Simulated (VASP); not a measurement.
A cell of BP (zinc blende) near equilibrium:

```
BP
1.0
    0.00000     2.27315     2.27315
    2.27315     0.00000     2.27315
    2.27315     2.27315     0.00000
B P
1 1
Cartesian
  0.00000   0.00000   0.00000
  1.13657   1.13657   1.13657
```

Method: PBE GGA, VASP's PBE PAW potentials (set 64) (plane waves; VASP).

```csv
run,ΔE (meV/atom),σxx,σyy,σzz,"largest shear component, with its sign (GPa)",gap (eV)
as it is,0.0,0.00,0.00,0.00,0.00,1.25
after one change,5.1,6.95,1.62,1.62,0.00,0.92
```
Stress is in GPa, positive when the cell is compressed; gaps are those on the k-mesh, and 0.00 means metallic.

Problem. Which change was made?
A. biaxial strain of -0.5 % in the xz plane
B. shear strain γ_xz = +1.0 %
C. uniaxial strain of -2.0 % along x
D. shear strain γ_yz = -0.5 % with the ions relaxed

Solution. C, uniaxial strain of -2.0 % along x

The compound is BP in the zinc blende structure.
